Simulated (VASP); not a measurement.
# LiCuH2 (CuAu-ordered zincblende type (invented)) (P-4m2) in VASP: further runs

LiCuH2 (CuAu-ordered zincblende type (invented)) is run at these levels: LDA; tasks: single point.

Everything below comes from runs of VASP 6.6.1. Logs are shortened: lines on timing, memory, paths and dates and some standing lists are left out, and cuts for length are marked.

## Step 1: The cell of the first run

Symmetry: P-4m2, No. 115, tetragonal system. Conventional cell: a = 2.760 Å, b = 2.760 Å, c = 4.130 Å, α = 90.00°, β = 90.00°, γ = 90.00°. Within 2.4 Å of Li (site symmetry -4m2) lie 4 H at 1.79 Å. Cu (site symmetry -4m2) has 4 H at 1.66 Å within 2.2 Å. H (site symmetry 2mm) has 2 Cu at 1.66 Å and 2 Li at 1.79 Å within 2.2 Å.

## Step 2: Single point, LDA (strain zz of +0.005, then relaxed in part)

INCAR reads:

```
  ALGO = Normal
  EDIFF = 1E-6
  ENCUT = 520
  GGA = CA
  ISIF = 2
  ISMEAR = 0
  LASPH = T
  LCHARG = F
  LREAL = F
  LWAVE = F
  NBANDS = 16
  NELM = 100
  PREC = Accurate
  SIGMA = 0.01
```

KPOINTS reads:

```
k-points
0
Gamma
  10 10 8
```

POSCAR reads:

```
LiCuH2
1.0
    2.7604557179      0.0000000000      0.0000000000
    0.0000000000      2.7604557179      0.0000000000
    0.0000000000      0.0000000000      4.1297248518
Li Cu H
1 1 2
Direct
    0.0000000000      0.0000000000      0.0000000000
    0.5000000000      0.5000000000      0.5000000000
    0.0000000000      0.5000000000      0.2761394854
    0.5000000000      0.0000000000      0.7238605146
```

Potentials or basis: VASP PAW LDA potentials, release 64 (Li_sv, Cu, H).

Launch:

```sh
> cat potpaw_LDA.64/Li_sv/POTCAR potpaw_LDA.64/Cu/POTCAR potpaw_LDA.64/H/POTCAR > POTCAR
> mpirun -np 1 vasp_std > vasp.out
```

OUTCAR:

```text
EDIFF = 1E-6
   ENCUT = 520
   GGA = CA
   ISIF = 2
   ISMEAR = 0
   LASPH = T
   LREAL = F
   NELM = 100
   PREC = Accurate

 ion  position               nearest neighbor table
   1  0.000  0.000  0.000-
   2  0.500  0.500  0.500-   3 1.66   4 1.66   4 1.66   3 1.66
   3  0.000  0.500  0.276-   2 1.66   2 1.66
   4  0.500  0.000  0.724-   2 1.66   2 1.66

  LATTYP: Found a simple tetragonal cell.
 ALAT       =     2.7604557179
 C/A-ratio  =     1.4960301029

  Lattice vectors:

 A1 = (   2.7604557179,   0.0000000000,   0.0000000000)
 A2 = (   0.0000000000,   2.7604557179,   0.0000000000)
 A3 = (   0.0000000000,   0.0000000000,   4.1297248518)

Analysis of symmetry for initial positions (statically):
=====================================================================
 Subroutine PRICEL returns:
 Original cell was already a primitive cell.

 Routine SETGRP: Setting up the symmetry group for a
 simple tetragonal supercell.

 Subroutine GETGRP returns: Found  8 space group operations
 (whereof  8 operations were pure point group operations)
 out of a pool of 16 trial point group operations.

The static configuration has the point symmetry D_2d.

Analysis of symmetry for dynamics (positions and initial velocities):
=====================================================================
 Subroutine PRICEL returns:
 Original cell was already a primitive cell.

 Routine SETGRP: Setting up the symmetry group for a
 simple tetragonal supercell.

 Subroutine GETGRP returns: Found  8 space group operations
 (whereof  8 operations were pure point group operations)
 out of a pool of 16 trial point group operations.

The dynamic configuration has the point symmetry D_2d.

 Subroutine INISYM returns: Found  8 space group operations
 (whereof  8 operations are pure point group operations),
 and found     1 'primitive' translations

----------------------------------------------------------------------------------------

                                     Primitive cell

  volume of cell :      31.4690

  direct lattice vectors                    reciprocal lattice vectors
     2.760455718  0.000000000  0.000000000     0.362259026  0.000000000  0.000000000
     0.000000000  2.760455718  0.000000000     0.000000000  0.362259026  0.000000000
     0.000000000  0.000000000  4.129724852     0.000000000  0.000000000  0.242146883

  length of vectors
     2.760455718  2.760455718  4.129724852     0.362259026  0.362259026  0.242146883

  position of ions in fractional coordinates (direct lattice)
     0.000000000  0.000000000  0.000000000
     0.500000000  0.500000000  0.500000000
     0.000000000  0.500000000  0.276139485
     0.500000000  0.000000000  0.723860515

  ion indices of the primitive-cell ions
   primitive index   ion index
                 1           1
                 2           2
                 3           3
                 4           4

----------------------------------------------------------------------------------------

 KPOINTS: k-points

Automatic generation of k-mesh.
 Grid dimensions read from file:
 generate k-points for:   10   10    8

 Generating k-lattice:

  Cartesian coordinates                     Fractional coordinates (reciprocal lattice)
     0.036225903  0.000000000  0.000000000     0.100000000  0.000000000  0.000000000
     0.000000000  0.036225903  0.000000000     0.000000000  0.100000000  0.000000000
     0.000000000  0.000000000  0.030268360     0.000000000  0.000000000  0.125000000

  Length of vectors
     0.036225903  0.036225903  0.030268360

  Shift w.r.t. Gamma in fractional coordinates (k-lattice)
     0.000000000  0.000000000  0.000000000

 Subroutine IBZKPT returns following result:
 ===========================================

 Found    105 irreducible k-points:

 Following reciprocal coordinates:
            Coordinates               Weight
  0.000000  0.000000  0.000000      1.000000
  0.100000  0.000000  0.000000      4.000000
  0.200000  0.000000  0.000000      4.000000
  0.300000  0.000000  0.000000      4.000000
  0.400000  0.000000  0.000000      4.000000
  0.500000  0.000000  0.000000      2.000000
[... 16 lines left out ...]
  0.100000  0.000000  0.125000      8.000000
  0.200000  0.000000  0.125000      8.000000
 [... further k-points ...]
   k-points           NKPTS =    105   k-points in BZ     NKDIM =    105   number of bands    NBANDS=     16
   number of dos      NEDOS =    301   number of ions     NIONS =      4
   total plane-waves  NPLWV =  18432
   dimension x,y,z NGX =    24 NGY =   24 NGZ =   32
   dimension x,y,z NGXF=    48 NGYF=   48 NGZF=   64
   ions per type =               1   1   2
   NGX,Y,Z   is equivalent  to a cutoff of  14.45, 14.45, 12.88 a.u.
   NGXF,Y,Z  is equivalent  to a cutoff of  28.91, 28.91, 25.76 a.u.
 SYSTEM =  unknown system
   PREC   = accura    normal or accurate (medium, high low for compatibility)
   ISTART =      0    job   : 0-new  1-cont  2-samecut
   ICHARG =      2    charge: 1-file 2-atom 10-const
   ISPIN  =      1    spin polarized calculation?
   LNONCOLLINEAR =      F non collinear calculations
   LSORBIT =      F    spin-orbit coupling
   LASPH  =      T    aspherical Exc in radial PAW
   ENCUT  =  520.0 eV  38.22 Ry    6.18 a.u.   5.13  5.13  7.68*2*pi/ulx,y,z
   NELM   =    100;   NELMIN=  2; NELMDL= -5     # of ELM steps
   EDIFF  = 0.1E-05   stopping-criterion for ELM
   LREAL  =      F    real-space projection
   EDIFFG = 0.1E-04   stopping-criterion for IOM
   NSW    =      0    number of steps for IOM
   IBRION =     -1    ionic relax: 0-MD 1-quasi-New 2-CG
   NFREE  =      0    steps in history (QN), initial steepest desc. (CG)
   ISIF   =      2    stress and relaxation
   ISYM   =      2    0-nonsym 1-usesym 2-fastsym
   POTIM  = 0.5000    time-step for ionic-motion
   TEBEG  =    0.0;   TEEND  =   0.0 temperature during run
   PSTRESS=    0.0 pullay stress
   NELECT =      16.0000    total number of electrons
   NUPDOWN=      -1.0000    fix difference up-down
   EMIN   =  10.00;   EMAX   =-10.00  energy-range for DOS
   EFERMI =   0.00;   METHOD = LEGACY
   ISMEAR =     0;   SIGMA  =   0.01  broadening in eV -4-tet -1-fermi 0-gaus
   EFERMI_NEDOS =   21; number of points for ismear=-14 and -15
   IALGO  =     38    algorithm
   IMIX   =      4    mixing-type and parameters
     AMIX     =   0.40;   BMIX     =  1.00
     AMIX_MAG =   1.60;   BMIX_MAG =  1.00
  volume/ion in A,a.u.               =       7.87        53.09
  Fermi-wavevector in a.u.,A,eV,Ry     =   1.306634  2.469180 23.229121  1.707292
  Thomas-Fermi vector in A             =   2.437423
   LORBIT       =      0    0 simple, 1 ext, 2 COOP (PROOUT), +10 PAW based schemes
   GGA     = CA    functional components
   LHFCALC =     F    Hartree Fock is set to
   AEXX    =    0.0000 exact exchange contribution
   IVDW    =     0    specifies the selected vdW correction
   LEPSILON=     F    determine dielectric tensor
   LRPA    =     F    only Hartree local field effects (RPA)
 non-spin polarized calculation
 Gauss-broadening in eV      SIGMA  =   0.01
  energy-cutoff  :      520.00
  volume of cell :       31.47
 maximum number of plane-waves:       860
 NGX is ok and might be reduce to    24
   NGX = 11   NGY = 11   NGZ = 15

 number of electron      16.0000005 magnetization

 Free energy of the ion-electron system (eV)
  ---------------------------------------------------
  ext. energy  EPLUGINS =         0.00000000
  ---------------------------------------------------
  free energy    TOTEN  =       -14.53030538 eV

  energy without entropy =      -14.53030538  energy(sigma->0) =      -14.53030538

 E-fermi :   3.4263     XC(G=0): -10.5160

 val. band max:        3.3242539781   @ k =   0.3000   0.3000   0.0000
 cond. band min:       3.5218994963   @ k =   0.5000   0.0000   0.5000
 fundamental gap:      0.1976455183
 Fermi energy:         3.4263373445

 k-point     1 :       0.0000    0.0000    0.0000
  band No.  band energies     occupation
      1     -41.0463      2.00000
      2      -5.7336      2.00000
      3      -1.8874      2.00000
      4       0.0855      2.00000
      5       0.9191      2.00000
      6       0.9191      2.00000
[... 8 lines left out ...]
     15      21.6718      0.00000
     16      21.7901      0.00000

 k-point     2 :       0.1000    0.0000    0.0000
  band No.  band energies     occupation
      1     -41.0441      2.00000
      2      -5.5686      2.00000
      3      -1.8745      2.00000
      4       0.1240      2.00000
      5       0.6440      2.00000
      6       0.9259      2.00000
[... 8 lines left out ...]
     15      20.4033      0.00000
     16      21.9502      0.00000

 k-point     3 :       0.2000    0.0000    0.0000
  band No.  band energies     occupation
      1     -41.0379      2.00000
      2      -5.0915      2.00000
      3      -1.8597      2.00000
      4       0.2042      2.00000
      5       0.4338      2.00000
      6       0.9437      2.00000
[... 8 lines left out ...]
     15      19.6600      0.00000
     16      22.2525      0.00000

 k-point     4 :       0.3000    0.0000    0.0000
  band No.  band energies     occupation
      1     -41.0304      2.00000
      2      -4.3672      2.00000
      3      -1.9030      2.00000
      4       0.2142      2.00000
      5       0.4968      2.00000
      6       0.9657      2.00000
[... 8 lines left out ...]
     15      19.8265      0.00000
     16      21.9602      0.00000

 k-point     5 :       0.4000    0.0000    0.0000
  band No.  band energies     occupation
      1     -41.0243      2.00000
      2      -3.5488      2.00000
      3      -2.0699      2.00000
      4       0.2573      2.00000
      5       0.6986      2.00000
      6       0.9295      2.00000
[... 8 lines left out ...]
     15      20.0336      0.00000
     16      20.4747      0.00000

 k-point     6 :       0.5000    0.0000    0.0000
  band No.  band energies     occupation
      1     -41.0220      2.00000
      2      -3.0586      2.00000
      3      -2.2715      2.00000
      4       0.3028      2.00000
      5       0.8757      2.00000
      6       0.8910      2.00000
[... 8 lines left out ...]
     15      19.1762      0.00000
     16      19.8404      0.00000
[... 267 lines left out ...]
 k-point    21 :       0.5000    0.5000    0.0000
  band No.  band energies     occupation
      1     -40.9994      2.00000
      2      -1.4089      2.00000
      3      -1.4089      2.00000
      4      -0.1958      2.00000
      5       0.7794      2.00000
      6       1.5263      2.00000
[... 8 lines left out ...]
     15      12.9855      0.00000
     16      13.0410      0.00000

 k-point    22 :       0.0000    0.0000    0.1250
  band No.  band energies     occupation
      1     -41.0463      2.00000
      2      -5.6638      2.00000
      3      -1.9933      2.00000
      4       0.0854      2.00000
      5       0.9143      2.00000
      6       0.9143      2.00000
[... 8 lines left out ...]
     15      20.5516      0.00000
     16      20.5516      0.00000

 k-point    23 :       0.1000    0.0000    0.1250
  band No.  band energies     occupation
      1     -41.0440      2.00000
      2      -5.4979      2.00000
      3      -1.9741      2.00000
      4       0.1229      2.00000
      5       0.6321      2.00000
      6       0.9213      2.00000
[... 8 lines left out ...]
     15      20.7175      0.00000
     16      20.9049      0.00000

 k-point    24 :       0.2000    0.0000    0.1250
  band No.  band energies     occupation
      1     -41.0379      2.00000
      2      -5.0187      2.00000
      3      -1.9402      2.00000
      4       0.2034      2.00000
      5       0.4418      2.00000
      6       0.9397      2.00000
[... 8 lines left out ...]
     15      19.5735      0.00000
     16      21.1432      0.00000

 [... further k-points ...]

------------------------ aborting loop because EDIFF is reached ----------------------------------------

  FORCE on cell =-STRESS in cart. coord.  units (eV):
  Direction    XX          YY          ZZ          XY          YZ          ZX
  --------------------------------------------------------------------------------------
  -------------------------------------------------------------------------------------
  Total        0.0890243      0.0890243      0.0204328      0.0000000      0.0000000      0.0000000
  in kB        4.5324838      4.5324838      1.0402914      0.0000000      0.0000000      0.0000000
  external PRESSURE =       3.3684197 kB  Pullay stress =       0.0000000 kB

 VOLUME and BASIS-vectors are now :
 -----------------------------------------------------------------------------
  energy-cutoff  :      520.00
  volume of cell :       31.47
      direct lattice vectors                 reciprocal lattice vectors
     2.760455718  0.000000000  0.000000000     0.362259026  0.000000000  0.000000000
     0.000000000  2.760455718  0.000000000     0.000000000  0.362259026  0.000000000
     0.000000000  0.000000000  4.129724852     0.000000000  0.000000000  0.242146883

 POSITION                                       TOTAL-FORCE (eV/Angst)
 -----------------------------------------------------------------------------------
      0.00000      0.00000      0.00000        -0.000000      0.000000     -0.000000
      1.38023      1.38023      2.06486         0.000000     -0.000000     -0.000000
      0.00000      1.38023      1.14038         0.000000      0.000000     -0.023651
      1.38023      0.00000      2.98934         0.000000      0.000000      0.023651
 -----------------------------------------------------------------------------------
    total drift:                                0.000000      0.000000     -0.000000

  FREE ENERGIE OF THE ION-ELECTRON SYSTEM (eV)
  ---------------------------------------------------
  free  energy   TOTEN  =       -14.5303053821 eV

  energy  without entropy=      -14.5303053821  energy(sigma->0) =      -14.53030538
```

Wall time 68 s (1 thread of AMD EPYC 7R43 (Zen 3), shared host); peak memory 0.14 GiB.

What came out:

```yaml
Free_energy: -14.5303 eV
Largest_force: 0.024 eV/Å
Band_gap_on_the_k_mesh: 0.20 eV (least direct gap 1.85 eV)
```

Forces on the atoms (eV/Å):
```
Li   0.000  0.000  0.000
Cu   0.000  0.000  0.000
H    0.000  0.000 -0.024
H    0.000  0.000  0.024
```

Levels at points of the mesh, in eV from the valence-band top:
```tsv
k point	band 4	band 5	band 6	band 7	band 8	band 9	band 10	band 11	band 12	band 13
(0.00, 0.00, 0.00)	-3.24	-2.41	-2.41	-2.10	-2.01	4.83	10.05	10.10	10.10	11.73
(0.50, 0.00, 0.00)	-3.02	-2.45	-2.43	-2.33	-1.27	3.00	4.94	7.10	9.09	14.62
(0.50, 0.50, 0.00)	-3.52	-2.54	-1.80	-1.38	-1.38	3.57	7.08	8.78	8.78	8.78
(0.00, 0.00, 0.50)	-3.21	-2.81	-2.44	-2.44	-2.00	8.73	8.96	12.44	12.44	12.68
(0.50, 0.00, 0.50)	-2.65	-2.43	-2.35	-2.29	-1.81	0.20	3.42	13.28	13.88	14.99
(0.50, 0.50, 0.50)	-3.56	-2.31	-1.80	-0.51	-0.51	4.52	4.52	4.92	5.53	6.36
```

Caveat: the cell differs from its parent crystal (strain zz of +0.005, then relaxed in part); the cutoff is under 1.25 times the usual one of these potentials, so pressure, stress and relaxed cells hold a basis-set (Pulay) error.

## Step 3: Single point, LDA

This run uses another cell than the first one, of 7.83 Å³/atom.

INCAR reads:

```
SYSTEM = LiCuH2
PREC = Accurate ; ENCUT = 520
EDIFF = 1E-6 ; ISMEAR = 0
SIGMA = 0.01 ; LREAL = .False.
LASPH = .True. ; NELM = 100
ALGO = Normal ; ISIF = 2
LWAVE = .False. ; LCHARG = .False.
GGA = CA ; NBANDS = 16
```

KPOINTS reads:

```
Automatic mesh
0
Gamma
  12 12 10
  0 0 0
```

POSCAR reads:

```
LiCuH2
1.0
    2.7604557179      0.0000000000      0.0000000000
    0.0000000000      2.7604557179      0.0000000000
    0.0000000000      0.0000000000      4.1091789571
Li Cu H
1 1 2
Direct
    0.0000000000      0.0000000000      0.0000000000
    0.5000000000      0.5000000000      0.5000000000
    0.0000000000      0.5000000000      0.2756865592
    0.5000000000      0.0000000000      0.7243134408
```

Potentials or basis: VASP PAW LDA potentials, release 64 (Li_sv, Cu, H).

Launch:

```sh
> cat potpaw_LDA.64/Li_sv/POTCAR potpaw_LDA.64/Cu/POTCAR potpaw_LDA.64/H/POTCAR > POTCAR
> mpirun -np 1 vasp_std > vasp.out
```

It took 2.2 min on 1 thread of AMD EPYC 7R43 (Zen 3), shared host; peak memory 0.17 GiB.

The run converged. Its results:

| Item | Value |
| --- | --- |
| Free energy | -14.5302 eV |
| Largest force | 0.024 eV/Å |
| Band gap on the k mesh | 0.21 eV (least direct gap 1.80 eV) |

Forces in eV/Å, atoms in the order of the input:
```
Li   0.000  0.000  0.000
Cu   0.000  0.000  0.000
H    0.000  0.000 -0.024
H    0.000  0.000  0.024
```

Levels at points of the mesh, in eV from the valence-band top:
| k point | band 6 | band 7 | band 8 | band 9 | band 10 | band 11 |
| --- | --- | --- | --- | --- | --- | --- |
| (0.00, 0.00, 0.00) | -2.40 | -2.07 | -2.00 | 4.92 | 10.04 | 10.08 |
| (0.50, 0.00, 0.00) | -2.43 | -2.33 | -1.27 | 3.04 | 4.99 | 7.19 |
| (0.50, 0.50, 0.00) | -1.80 | -1.39 | -1.39 | 3.57 | 7.09 | 8.83 |
| (0.00, 0.00, 0.50) | -2.44 | -2.44 | -2.00 | 8.75 | 9.04 | 12.45 |
| (0.50, 0.00, 0.50) | -2.35 | -2.28 | -1.81 | 0.21 | 3.44 | 13.42 |
| (0.50, 0.50, 0.50) | -1.80 | -0.50 | -0.50 | 4.54 | 4.54 | 4.91 |

Caveat: the cutoff is under 1.25 times the usual one of these potentials, so pressure, stress and relaxed cells hold a basis-set (Pulay) error.
